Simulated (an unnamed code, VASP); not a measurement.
**Te2Mo (2H-MoTe2 bilayer, AA) in two plane-wave programs**

One calculation is typed for both programs; each brings its own data sets. How far apart do they land? Of the first pair: The structure shown is the start of the unnamed-code relaxation below; VASP solves that cell, so the two are compared at the walk's first step.

Method: plane waves, with VASP 6.6.1 beside it; PBE with D4, in the unnamed code.

## 1. The starting structure

The cell holds 6 atoms: 4 Te and 2 Mo. Its edges and angles: a = 3.550 Å, b = 3.550 Å, c = 52.648 Å, α = 90.0°, β = 90.0°, γ = 120.0°. Vacuum lies along c.

Coordinates:

```cif
data_structure
_symmetry_space_group_name_H-M 'P 1'
_symmetry_Int_Tables_number 1
_cell_length_a 3.5500
_cell_length_b 3.5500
_cell_length_c 52.6482
_cell_angle_alpha 90.000
_cell_angle_beta 90.000
_cell_angle_gamma 120.000
_cell_volume 574.61
loop_
_atom_site_label
_atom_site_type_symbol
_atom_site_fract_x
_atom_site_fract_y
_atom_site_fract_z
_atom_site_occupancy
Te1 Te 0.33333 0.66667 0.39697 1
Te2 Te 0.33333 0.66667 0.46866 1
Te3 Te 0.33333 0.66667 0.53134 1
Te4 Te 0.33333 0.66667 0.60303 1
Mo5 Mo 0.00000 0.00000 0.43282 1
Mo6 Mo 0.00000 0.00000 0.56718 1
```

## 2. The unnamed code: relaxation, PBE with D4

The unnamed code runs on its default PAW (the set named soft_2) files.

The two programs are compared at the cell with which this relaxation starts, whose forces are those of its first step.

Contents of input.yaml:

```yaml
crystal:
  lattice:
    - [3.55, 0.0, 0.0]
    - [-1.775, 3.0743901834, 0.0]
    - [0.0, 0.0, 52.6482052597]
  atoms:
    - { symbol: Te, position: [0.3333333333, 0.6666666667, 0.3969745958] }
    - { symbol: Mo, position: [0.0, 0.0, 0.432817248] }
    - { symbol: Te, position: [0.3333333333, 0.6666666667, 0.4686599003] }
    - { symbol: Te, position: [0.3333333333, 0.6666666667, 0.5313400997] }
    - { symbol: Mo, position: [0.0, 0.0, 0.567182752] }
    - { symbol: Te, position: [0.3333333333, 0.6666666667, 0.6030254042] }
  periodic: [true, true, false]
kpoints:
  mp_grid: { grid: [12, 12, 1] }
hamiltonian:
  xc: pbe
  dispersion: d4
scf:
  occupations: { method: fermi_dirac, width: 0.05 }
  convergence: { dr2_threshold: 1.0e-09 }
relax:
  f_tol: 0.004
  max_steps: 90
  cell: {}
output:
  write_potential: true
  write_density: true
  volumetric_format: npy
```

Command:

```bash
$ dft run input.yaml --threads 4 --pin off --max-ram 6144MiB --backend cpu --events-out ev --progress --plain --runs-dir out
```

Numbers of over 12 decimals in the logs are rounded to 6 here.

Output:

```text
Warning: relax.cell: scf.convergence.dr2_threshold = 1e-9 eV is looser than the 1.38042845272e-10 eV advised for a relaxation that steers and ends on the stress (1e-10 eV for each atom of the cell: 6, times the square of relax.cell.stress_2d_tol = 0.05 N/m over 20.8 Å (the atoms' height at the walk's start and 5 Å past either face), 2.398e-2 GPa, over a crystal's default 0.05). What an SCF threshold leaves in a stress goes as its square root, and in the free energy as the threshold itself, and one threshold admits the most on a small cell: [figures from the program's tests cut] Set scf.convergence.dr2_threshold to 1.38042845272e-10 eV or tighter. [rest of the remark cut]
Engine: dft, x86_64-unknown-linux-gnu
Pseudopotentials: kind: paw
Pseudopotential: Te, paw, valence charge 16, recommended cutoff 420 eV (normal), Te.paw
Pseudopotential: Mo, paw, valence charge 14, recommended cutoff 420 eV (normal), Mo.paw
Functional definition: PBE
  parameter kappa = 0.804
  parameter beta = 0.066725
  exchange = pbe_x(kappa = kappa, mu = beta*pi^2/3)
  correlation = pbe_c(beta = beta)
Crystal: 6 atoms, lattice volume = 574.607 Å³
Basis set: ecut = 420 eV, 11101 PW (Γ), exchange–correlation on 48×48×720 points (8 copies of the dense FFT grid, shifted against one another)
Bands: 56, of which v1, the nominal top of the filled ones, is band 46 counted from 1 (45 counted from 0)
Symmetry: 12 space group operations
Space group: P-6m2 (ITA 187), of the structure as read, at distance tolerance 8.3e-5 Å
k-points: 19 of 144 (time reversal used)
Non-local potential: Te, projectors of the file, l = 0: 2, l = 1: 2, l = 2: 2, l = 3: 2
Non-local potential: Mo, projectors of the file, l = 0: 3, l = 1: 2, l = 2: 2, l = 3: 1
PAW form: soft (Blöchl's): semilocal exchange-correlation on the pseudo side does not see the compensation charge
PAW one-centre angular grid: Te, 590 points (default); XC on 64 Gauss nodes
PAW one-centre angular grid: Mo, 590 points (default); XC on 64 Gauss nodes
Initial density: superposition of atomic densities (neutral atoms: chi_scale 0, normalization atom), corrected by the library's trained network
Initial wavefunctions: pseudopotential atomic-orbital guess
Functional: x = pbe(κ = 0.804, μ = 0.219515), c = pbe(β = 0.066725)
SCF iter   1: F=—  HF=-37835.817947 eV  |F-HF|=—  |Δ(HF+E_count)|=         —  Δρ=2.68e-3  dr2=2.41e-1  ethr=1.77e-3  ⟨swp⟩=18.1  Hψ=6932  notcnv=0  defer=2
preconditioner: auto → Resta (q_TF=auto, 2.010 Å⁻¹)  ε∞=2.8  [insulator: Δε(μ)=0.684 eV  Ē_g=6.998 eV  σ=0.050 eV  W_gap=1.00  n_scr=32 (ndim 8)  ℏωp=9.3 eV  f_vac=0.718  D(μ)=0.01/eV (n_scr^D=0)  ε∞_Penn≈2.8  vacuum switching on, ρ_ref=3.6e-3 e/Å³]
SCF iter   2: F=—  HF=-37835.859003 eV  |F-HF|=—  |Δ(HF+E_count)|=   4.11e-2  Δρ=2.88e-3  dr2=6.60e-1  ethr=2.62e-4  ⟨swp⟩=4.9  Hψ=2392  notcnv=0  defer=27  recentre
SCF iter   3: F=—  HF=-37835.812530 eV  |F-HF|=—  |Δ(HF+E_count)|=   4.65e-2  Δρ=1.63e-3  dr2=2.92e-2  ethr=2.62e-4  ⟨swp⟩=4.2  Hψ=1820  notcnv=0  defer=28
SCF iter   4: F=—  HF=-37835.816219 eV  |F-HF|=—  |Δ(HF+E_count)|=   3.69e-3  Δρ=3.61e-4  dr2=5.73e-4  ethr=3.18e-5  ⟨swp⟩=2.6  Hψ=1630  notcnv=0  defer=28
SCF iter   5: F=—  HF=-37835.816460 eV  |F-HF|=—  |Δ(HF+E_count)|=   2.41e-4  Δρ=1.65e-4  dr2=2.02e-4  ethr=6.23e-7  ⟨swp⟩=3.8  Hψ=2274  notcnv=0  defer=28
SCF iter   6: F=—  HF=-37835.816504 eV  |F-HF|=—  |Δ(HF+E_count)|=   4.44e-5  Δρ=1.60e-4  dr2=4.91e-4  ethr=2.20e-7  ⟨swp⟩=3.8  Hψ=2370  notcnv=0  defer=28  recentre
SCF iter   7: F=—  HF=-37835.816469 eV  |F-HF|=—  |Δ(HF+E_count)|=   3.55e-5  Δρ=3.32e-5  dr2=9.74e-6  ethr=2.20e-7  ⟨swp⟩=3.2  Hψ=1922  notcnv=0  defer=28
SCF iter   8: F=—  HF=-37835.816473 eV  |F-HF|=—  |Δ(HF+E_count)|=   4.50e-6  Δρ=2.05e-5  dr2=4.73e-6  ethr=1.06e-8  ⟨swp⟩=3.3  Hψ=2259  notcnv=0  defer=28
SCF iter   9: F=—  HF=-37835.816538 eV  |F-HF|=—  |Δ(HF+E_count)|=   6.51e-5  Δρ=5.62e-6  dr2=3.07e-7  ethr=5.14e-9  ⟨swp⟩=2.9  Hψ=2023  notcnv=0  defer=28
SCF iter  10: F=—  HF=-37835.816538 eV  |F-HF|=—  |Δ(HF+E_count)|=   1.12e-7  Δρ=1.41e-6  dr2=3.09e-8  ethr=3.34e-10  ⟨swp⟩=3.1  Hψ=2050  notcnv=0  defer=28
SCF iter  11: F=-37835.816538 eV  HF=-37835.816538 eV  |F-HF|=2.30e-9  |Δ(HF+E_count)|=   1.65e-9  Δρ=2.49e-7  dr2=7.76e-10  ethr=1.09e-12  ⟨swp⟩=11.7  Hψ=9485  notcnv=0
SCF 1 converged in 11 iterations: F = -37835.816538 eV  dr2 = 7.76e-10
[...]
iter 1 solved again at ethr=5.99e-8 eV; its pass at ethr=3.10e-3 eV (dr2=5.51e-5 eV) is discarded
SCF iter   1: F=—  HF=-37836.255715 eV  |F-HF|=—  |Δ(HF+E_count)|=         —  Δρ=1.93e-5  dr2=2.93e-7  ethr=5.99e-8  ⟨swp⟩=7.2  Hψ=12025  notcnv=0
preconditioner: auto → Resta (q_TF=auto, 2.020 Å⁻¹)  ε∞=2.7  [insulator: Δε(μ)=1.101 eV  Ē_g=7.308 eV  σ=0.050 eV  W_gap=1.00  n_scr=32 (ndim 8)  ℏωp=9.4 eV  f_vac=0.709  D(μ)=0.00/eV (n_scr^D=0)  ε∞_Penn≈2.7  vacuum switching on, ρ_ref=3.9e-3 e/Å³]
SCF iter   2: F=—  HF=-37836.255823 eV  |F-HF|=—  |Δ(HF+E_count)|=   1.08e-4  Δρ=9.60e-6  dr2=7.61e-8  ethr=3.18e-10  ⟨swp⟩=4.3  Hψ=2839  notcnv=0
SCF iter   3: F=—  HF=-37836.255823 eV  |F-HF|=—  |Δ(HF+E_count)|=   1.26e-7  Δρ=2.88e-6  dr2=1.09e-7  ethr=8.27e-11  ⟨swp⟩=2.9  Hψ=2139  notcnv=0
SCF iter   4: F=—  HF=-37836.255823 eV  |F-HF|=—  |Δ(HF+E_count)|=   7.60e-9  Δρ=1.41e-6  dr2=1.66e-8  ethr=8.27e-11  ⟨swp⟩=3.0  Hψ=1640  notcnv=0
SCF iter   5: F=-37836.255823 eV  HF=-37836.255823 eV  |F-HF|=6.55e-11  |Δ(HF+E_count)|=  6.91e-10  Δρ=3.59e-7  dr2=5.02e-10  ethr=1.09e-12  ⟨swp⟩=16.1  Hψ=9176  notcnv=0
SCF 8 converged in 5 iterations: F = -37836.255823 eV  dr2 = 5.02e-10
relax step   8: F+E_penalty+E_count = -37836.25582312 eV  Δ(F+E_penalty+E_count) = +8.174e-4 eV  max|allowed force component| = 8.738e-4 eV/Å  Δτ_max = 0.0000 Å  P = -0.000 N/m  Ω = 558.791 Å³  fix = [c, alpha, beta]  reactions: c -0.000 N/m  stress off target by 2.95e-4 N/m on what of the cell is left free  SCF on the basis re-selected at this cell (its energy is not comparable with the rows above)  (5 SCF iters)
basis re-selected at this cell: Δ(F+E_penalty+E_count) = +8.174e-4 eV, ΔP = +0.003 N/m vs the last step (what re-selecting the basis moved, of the pressure what is left beyond the Pulay correction that the steps carried, after the strain that the cell walked since its last selection, with what the two solves' SCF thresholds leave and, on support functions, any second-order correction that the steps lacked; it is no m [...]
WARN: The output density's exchange-correlation potential varies sharply where the density is thin. Do not read a vacuum level from v_tot or v_xc, or from such a field of the output density. On a cell that repeats whose density bears no net charge and no dipole along the vacuum's axis use v_es (v_loc + v_h of the components); under efield.dipole_correction with no amplitude use v_es + v_field, which holds any externa [...]
SCF converged after 5 iterations
Free energy (F): -37836.255823 eV
Harris-Foulkes:  -37836.255823 eV  (|F-HF|=6.55e-11)
Internal energy: -37836.255820 eV  (E = F + TS)
E sigma→0 (E₀):  -37836.255822 eV
Entropy (-TS):   -0.000003 eV (-0.000 meV/atom)
Fermi energy:    -4.293954 eV
--- Per-component energies (eV) ---
  E_band       = -2720.396901
  E_kinetic    = 1609.309579
  E_local      = -613802.793644  (includes V_loc(G=0)·N_el)
  E_nonlocal   = -952.629321
  E_hartree    = 306556.433687
  E_xc         = -865.672724
  E_vxc        = -876.717830  (∫ρ·V_xc dr)
  E_paw        = -25053.954709  (= ΣΔE_a)
  E_vpaw       = -1810.431517  (= ΣTr[D̂ρ^β])
  E_aug_tail   = -0.000619  (compensation charges beyond the density's cutoff)
  E_ewald      = 294675.930411
  E_disp       = -2.878481  (pairwise vdW)
  E_smearing   = -0.000003  (= −TS)
  E_closure    = 0.000000  (closes the sum)
  Σ components = -37836.255823   (vs F -37836.255823, Δ=0.00e0)
--- Forces (eV/Å), atoms counted from 1 ---
  atom   1  Te     0.00000000     0.00000000    -0.00087378
  atom   2  Mo    -0.00000000    -0.00000000    -0.00000874
  atom   3  Te    -0.00000000     0.00000000     0.00025133
  atom   4  Te    -0.00000000     0.00000000    -0.00025133
  atom   5  Mo     0.00000000    -0.00000000     0.00000874
  atom   6  Te     0.00000000     0.00000000     0.00087378
  max |Σ_I F_I| component: 1.18e-17 eV/Å
--- 2D stress c σ (N/m, compression-positive) ---
       -0.000295       0.000000       0.000000
        0.000000      -0.000295       0.000000
        0.000000       0.000000      -0.000000
  P = ½ c Tr σ = -0.0003 N/m
--- Band table (eV; the first three rows and the last of 19) ---
  k-point 0: bands = [... 42 lower, -5.6468, -5.6468, -5.5391, -5.1332, -1.6609, -1.6609, -1.5980, -1.5980, ... 6 higher]
  k-point 1: bands = [... 42 lower, -5.7029, -5.5450, -5.4915, -5.1133, -2.1021, -2.0135, -1.9706, -1.8355, ... 6 higher]
  k-point 2: bands = [... 42 lower, -5.8950, -5.5760, -5.5221, -5.2026, -2.9570, -2.7488, -2.6306, -2.4399, ... 6 higher]
  k-point 18: bands = [... 42 lower, -6.8148, -6.4407, -4.8611, -4.8076, -3.6446, -3.6279, -3.1537, -2.9097, ... 6 higher]
  the weakly bound empty levels are not read free of the cell's end (no_gap_told)
--- Relaxed structure (7 steps of the walk, 7 accepted, 1 SCFs on fresh bases) ---
  F+E_penalty+E_count = -37836.25582312 eV   max|allowed force component| = 8.738e-4 eV/Å   (the final SCF, on the basis selected at the relaxed cell)
  cell:  # Å, volume = 558.7907 Å³
    - [3.500801, -2.731069124938514e-18, 0]
    - [-1.750401, 3.031783, 0]
    - [0, 0, 52.6482052597]
  atoms:
    - { symbol: Te, position: [0.333333, 0.666667, 0.392892] }
    - { symbol: Mo, position: [1.494118541296896e-18, -2.878355989888597e-17, 0.427373] }
    - { symbol: Te, position: [0.333333, 0.666667, 0.461877] }
    - { symbol: Te, position: [0.333333, 0.666667, 0.538123] }
    - { symbol: Mo, position: [-1.4941185412968883e-18, -2.878355989888597e-17, 0.572627] }
    - { symbol: Te, position: [0.333333, 0.666667, 0.607108] }
```

It took 83 s on 4 threads of Intel Xeon Platinum 8488C (Sapphire Rapids), shared host; peak memory 1.4 GiB.

The column dr2 measures how far the density is from self-consistency, as an energy; F and HF (Harris–Foulkes) agree once it is small.

(Continued in part 2 of 2.)

[Lines on the potential files, build, host, timing and source positions are cut from VASP's logs without a mark.]

[Logs are printed without paths, hosts, clocks, repeated set-up lines and the standing remarks that a program may print on its own settings, such as how far it seeks lower states.]

[Hosts, paths, dates, database ids (printed as entryN), source tags and the programs' standing remarks are cut or masked in the printed files.]

[VASP runs that did not converge can be left out without a line of their own.]
